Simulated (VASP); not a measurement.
These are modified Becke-Johnson potential (mBJ) with spin-orbit coupling, VASP's PBE PAW potentials (set 64) (plane waves; VASP 6.6.1) values and carry that method's errors.

VASP input:

### KPOINTS
```
kpoints
0
gamma
4 4 4
```

POSCAR:
```
AlGa3As4
1
    5.7369534014     0.0000000000     0.0000000000
    0.0000000000     5.7369534014     0.0000000000
    0.0000000000     0.0000000000     5.7369534014
Ga As Al
3 4 1
Direct
  0.0000000000   0.0000000000   0.0000000000
  0.5000000000   0.5000000000   0.0000000000
  0.5000000000   0.0000000000   0.5000000000
  0.2494179538   0.2505820462   0.2505820462
  0.7505820462   0.7494179538   0.2505820462
  0.7505820462   0.2505820462   0.7494179538
  0.2494179538   0.7494179538   0.7494179538
  0.0000000000   0.5000000000   0.5000000000
```

INCAR:
```
# general
SYSTEM    =AlGa3As4
PREC      =Accurate
ENCUT     =400
LREAL     =F
LASPH     =T

# electronic loop
EDIFF     =1E-6
NELM      =200
ALGO      =Normal
LMAXMIX   =4
LMIXTAU   =T

# smearing
ISMEAR    =0
SIGMA     =0.05

# functional
METAGGA   =MBJ
GGA_COMPAT=F

# spin
MAGMOM    =0 0 0 0 0 0 0 0 0 0 0 0 0 0 0 0 0 0 0 0 0 0 0 0
LSORBIT   =T

# ions
ISIF      =0

# output
LWAVE     =F
LCHARG    =F
```

POTCAR, in this order: Ga_d As Al (PBE.64 set). Program: vasp_ncl. Read from the step before: WAVECAR.

What VASP printed:

File OSZICAR:
```
       N       E                     dE             d eps       ncg     rms          rms(c)
DAV:   1     0.796628916752E+03    0.79663E+03   -0.80884E+00  2272   0.283E+01    0.311E+00
DAV:   2     0.796558436145E+03   -0.70481E-01   -0.46387E+00  1630   0.128E+01    0.541E+00
DAV:   3     0.796497116779E+03   -0.61319E-01   -0.23413E-01  2140   0.376E+00    0.579E+00
DAV:   4     0.796805937921E+03    0.30882E+00   -0.80678E-02  1708   0.166E+00    0.601E+00
DAV:   5     0.797839335808E+03    0.10334E+01   -0.56533E-01  1632   0.333E+00    0.657E+00
DAV:   6     0.798280602949E+03    0.44127E+00   -0.46199E-01  1646   0.283E+00    0.687E+00
DAV:   7     0.798316960938E+03    0.36358E-01   -0.47330E-02  1792   0.105E+00    0.672E+00
DAV:   8     0.798336246027E+03    0.19285E-01   -0.18012E-02  1766   0.630E-01    0.621E+00
DAV:   9     0.798497778402E+03    0.16153E+00   -0.16385E-02  1776   0.745E-01    0.536E+00
DAV:  10     0.798565581544E+03    0.67803E-01   -0.34766E-03  2086   0.294E-01    0.517E+00
DAV:  11     0.798582899763E+03    0.17318E-01   -0.29419E-04  2188   0.908E-02    0.512E+00
DAV:  12     0.798660539346E+03    0.77640E-01   -0.20076E-03  1834   0.367E-01    0.481E+00
DAV:  13     0.799063622038E+03    0.40308E+00   -0.30905E-02  1804   0.140E+00    0.338E+00
DAV:  14     0.799208474529E+03    0.14485E+00   -0.12424E-02  2146   0.654E-01    0.266E+00
DAV:  15     0.799217676850E+03    0.92023E-02   -0.89789E-04  2086   0.159E-01    0.256E+00
DAV:  16     0.799374971205E+03    0.15729E+00   -0.54200E-03  1780   0.628E-01    0.191E+00
DAV:  17     0.799559705011E+03    0.18473E+00   -0.12133E-02  1924   0.726E-01    0.111E+00
DAV:  18     0.799720037226E+03    0.16033E+00   -0.76558E-03  1874   0.517E-01    0.470E-01
DAV:  19     0.799830293749E+03    0.11026E+00   -0.24539E-03  2024   0.305E-01    0.700E-02
DAV:  20     0.799834681325E+03    0.43876E-02   -0.39783E-04  2100   0.141E-01    0.518E-02
DAV:  21     0.799841904555E+03    0.72232E-02   -0.42049E-05  1926   0.521E-02    0.469E-02
DAV:  22     0.799855768118E+03    0.13864E-01   -0.63527E-05  1816   0.585E-02    0.175E-02
DAV:  23     0.799864552396E+03    0.87843E-02   -0.27271E-05  2050   0.277E-02    0.173E-02
DAV:  24     0.799867140040E+03    0.25876E-02   -0.32967E-06  1576   0.972E-03    0.257E-02
DAV:  25     0.799865335622E+03   -0.18044E-02   -0.12987E-06  1412   0.935E-03    0.176E-02
DAV:  26     0.799861230894E+03   -0.41047E-02   -0.31984E-06  1528   0.154E-02    0.310E-03
DAV:  27     0.799860853999E+03   -0.37689E-03   -0.60694E-07  1008   0.543E-03    0.826E-04
DAV:  28     0.799861011784E+03    0.15779E-03   -0.16455E-07   994   0.333E-03    0.818E-04
DAV:  29     0.799860704633E+03   -0.30715E-03   -0.77199E-08   960   0.216E-03    0.380E-04
DAV:  30     0.799860679535E+03   -0.25098E-04   -0.38020E-08   970   0.159E-03    0.198E-04
DAV:  31     0.799860641111E+03   -0.38424E-04   -0.18834E-08   950   0.101E-03    0.808E-05
DAV:  32     0.799860659688E+03    0.18577E-04   -0.88441E-09   970   0.760E-04    0.692E-05
DAV:  33     0.799860653343E+03   -0.63453E-05   -0.42836E-09   952   0.467E-04    0.687E-05
DAV:  34     0.799860679271E+03    0.25928E-04   -0.22459E-09   946   0.352E-04    0.234E-05
DAV:  35     0.799860661000E+03   -0.18271E-04   -0.13312E-09   938   0.255E-04    0.113E-04
DAV:  36     0.799860667583E+03    0.65832E-05   -0.75421E-10   946   0.184E-04    0.100E-04
DAV:  37     0.799860670594E+03    0.30112E-05   -0.44589E-10   938   0.118E-04    0.858E-05
DAV:  38     0.799860677631E+03    0.70367E-05   -0.27046E-10   946   0.116E-04    0.298E-05
DAV:  39     0.799860682443E+03    0.48113E-05   -0.18042E-10   938   0.726E-05    0.490E-05
DAV:  40     0.799860683799E+03    0.13561E-05   -0.10249E-10   922   0.629E-05    0.355E-05
DAV:  41     0.799860685306E+03    0.15073E-05   -0.70529E-11   922   0.378E-05    0.250E-05
DAV:  42     0.799860685991E+03    0.68526E-06   -0.38743E-11   908   0.340E-05
   1 F= 0.79986069E+03 E0= 0.79986069E+03  d E =-.140762E-10  mag=    -0.0000     0.0000     0.0000
```

OUTCAR:
```
------------------------ aborting loop because EDIFF is reached ----------------------------------------
  volume of cell :      188.82
      direct lattice vectors                 reciprocal lattice vectors
     5.736953401  0.000000000  0.000000000     0.174308545  0.000000000  0.000000000
     0.000000000  5.736953401  0.000000000     0.000000000  0.174308545  0.000000000
     0.000000000  0.000000000  5.736953401     0.000000000  0.000000000  0.174308545
 POSITION                                       TOTAL-FORCE (eV/Angst)
 -----------------------------------------------------------------------------------
      0.00000      0.00000      0.00000        -0.000000     -0.000000      0.000000
      2.86848      2.86848      0.00000        -0.000000      0.000000      0.000000
      2.86848      0.00000      2.86848        -0.000000     -0.000000      0.000000
      1.43090      1.43758      1.43758        -0.403065      0.403065      0.403065
      4.30605      4.29938      1.43758         0.403065     -0.403065      0.403065
      4.30605      1.43758      4.29938         0.403065      0.403065     -0.403065
      1.43090      4.29938      4.29938        -0.403065     -0.403065     -0.403065
      0.00000      2.86848      2.86848        -0.000000      0.000000      0.000000
 -----------------------------------------------------------------------------------
    total drift:                                0.000000      0.000000      0.000000
  FREE ENERGIE OF THE ION-ELECTRON SYSTEM (eV)
  ---------------------------------------------------
  free  energy   TOTEN  =       799.8606859912 eV

  energy  without entropy=      799.8606859912  energy(sigma->0) =      799.86068599

     CMBJ =    1.0000

     CMBJA=   -0.0120

     CMBJB=    1.0230

     CMBJE=    0.5000

    CMBJ =    1.2187

 Ion:    1  E_soc:     -0.0108707

 Ion:    2  E_soc:     -0.0108707

 Ion:    3  E_soc:     -0.0108707

 Ion:    4  E_soc:     -0.0216026

 Ion:    5  E_soc:     -0.0216026

 Ion:    6  E_soc:     -0.0216026

 Ion:    7  E_soc:     -0.0216026

 Ion:    8  E_soc:     -0.0001542
```
(Selected blocks of OUTCAR.)

### OUTCAR
```
 val. band max:        3.5471544839   @ k =   0.0000   0.0000   0.0000

 cond. band min:       4.9945981461   @ k =   0.0000   0.0000   0.0000


 Fermi energy:         3.7590064146

 k-point     1 :       0.0000    0.0000    0.0000
  band No.  band energies     occupation
      1     -11.6627      1.00000
      2     -11.6627      1.00000
      3     -11.6510      1.00000
      4     -11.6510      1.00000
      5     -11.6510      1.00000
      6     -11.6510      1.00000
      7     -11.6261      1.00000
      8     -11.6261      1.00000
      9     -11.6261      1.00000
     10     -11.6261      1.00000
     11     -11.6159      1.00000
     12     -11.6159      1.00000
     13     -11.2213      1.00000
     14     -11.2213      1.00000
     15     -11.2213      1.00000
     16     -11.2213      1.00000
     17     -11.2152      1.00000
     18     -11.2152      1.00000
     19     -11.1458      1.00000
     20     -11.1458      1.00000
     21     -11.1434      1.00000
     22     -11.1434      1.00000
     23     -11.1434      1.00000
     24     -11.1434      1.00000
     25     -11.1426      1.00000
     26     -11.1426      1.00000
     27     -11.1382      1.00000
     28     -11.1382      1.00000
     29     -11.1382      1.00000
     30     -11.1382      1.00000
     31      -8.5094      1.00000
     32      -8.5094      1.00000
     33      -6.3647      1.00000
     34      -6.3647      1.00000
     35      -6.3647      1.00000
     36      -6.3647      1.00000
     37      -6.3647      1.00000
     38      -6.3647      1.00000
     39      -2.6606      1.00000
     40      -2.6606      1.00000
     41      -2.6606      1.00000
     42      -2.6606      1.00000
     43      -2.0976      1.00000
     44      -2.0976      1.00000
     45       1.1031      1.00000
     46       1.1031      1.00000
     47       1.1031      1.00000
     48       1.1031      1.00000
     49       1.1531      1.00000
     50       1.1531      1.00000
     51       1.2057      1.00000
...
```

mBJ is a potential without an energy functional, so only the levels count.

The cell's shape comes from a PBE relaxation.
